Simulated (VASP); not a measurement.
CaPd3I: relaxation of cell and atoms with PBE

Crystal: CaPd3I.

```
Ca Pd I
1.0
     4.84551    0.00000    0.00000
     0.00000    4.84551    0.00000
     0.00000    0.00000    4.84551
Ca Pd I
1 3 1
Cartesian
  0.0000 0.0000 0.0000
  2.4228 2.4228 0.0000
  0.0000 2.4228 2.4228
  2.4228 0.0000 2.4228
  2.4228 2.4228 2.4228
```

The cell was built by a generator and needn't be a form met in nature.

```json
{
  "Program": "VASP 6.6.1",
  "Task": "relaxation of cell and atoms",
  "Functional": "PBE",
  "Potentials or basis": "VASP PAW PBE potentials, release 64 (Ca_sv, Pd, I)",
  "Cutoff": "600 eV",
  "k mesh": "6 × 6 × 6",
  "Occupations": "gaussian, width 0.05 eV",
  "Spin": "no spin polarisation",
  "Further INCAR settings": "ALGO = Fast; EDIFF = 1e-07; IBRION = 2; EDIFFG = -0.01; NSW = 60; ISIF = 3"
}
```

```yaml
Relaxed_volume: 25.48 Å³/atom
Relaxed_cell: a = 5.032 Å, b = 5.032 Å, c = 5.032 Å, α = 90.00°, β = 90.00°, γ = 90.00°
Space_group_after_relaxing_to_0.05_Å: Pm-3m (No. 221)
Energy_gained_by_relaxing: 68.4 meV/atom
Ionic_steps: 3
Pressure_after_relaxing: 0.0 GPa
Band_gap_on_the_k_mesh: none (metal or under the smearing width)
```

The path:
```csv
step,energy change (eV),largest force (eV/Å),pressure (GPa),volume (Å³)
1,0.0000,0.0000,9.14,113.77
2,-0.2425,0.0000,-3.39,136.50
3,-0.3422,0.0000,0.01,127.42
```

Final structure:
```cif
data_structure
_symmetry_space_group_name_H-M 'P 1'
_symmetry_Int_Tables_number 1
_cell_length_a 5.0320
_cell_length_b 5.0320
_cell_length_c 5.0320
_cell_angle_alpha 90.000
_cell_angle_beta 90.000
_cell_angle_gamma 90.000
_cell_volume 127.42
loop_
_atom_site_label
_atom_site_type_symbol
_atom_site_fract_x
_atom_site_fract_y
_atom_site_fract_z
_atom_site_occupancy
Ca1 Ca 0.00000 0.00000 0.00000 1
Pd1 Pd 0.50000 0.50000 0.00000 1
Pd2 Pd 0.00000 0.50000 0.50000 1
Pd3 Pd 0.50000 0.00000 0.50000 1
I1 I 0.50000 0.50000 0.50000 1
```

Levels at points of the mesh, in eV from the Fermi level:
```csv
k point,band 20,band 21,band 22,band 23,band 24,band 25,band 26,band 27,band 28
"(0.00, 0.00, 0.00)",-2.34,-2.34,-2.34,-1.95,-0.17,0.69,0.69,2.89,2.89
"(0.50, 0.00, 0.00)",-2.34,-2.30,-2.23,-2.23,-0.32,1.52,1.54,1.90,1.92
"(0.50, 0.50, 0.00)",-2.33,-1.70,-1.70,-1.62,-1.12,-0.37,1.69,1.69,2.76
"(0.50, 0.50, 0.50)",-2.17,-1.12,-1.12,-1.12,-0.56,-0.56,-0.56,2.90,2.97
```

Run time: 4.6 min on 1 thread of Intel(R) Xeon(R) Platinum 8488C (Sapphire Rapids) (shared host), peak memory 0.31 GiB.

Caveat: an odd number of electrons without spin polarisation forces a metal; a magnetic or distorted state may lie lower. Spin-orbit coupling is left out, which matters for the levels of I.
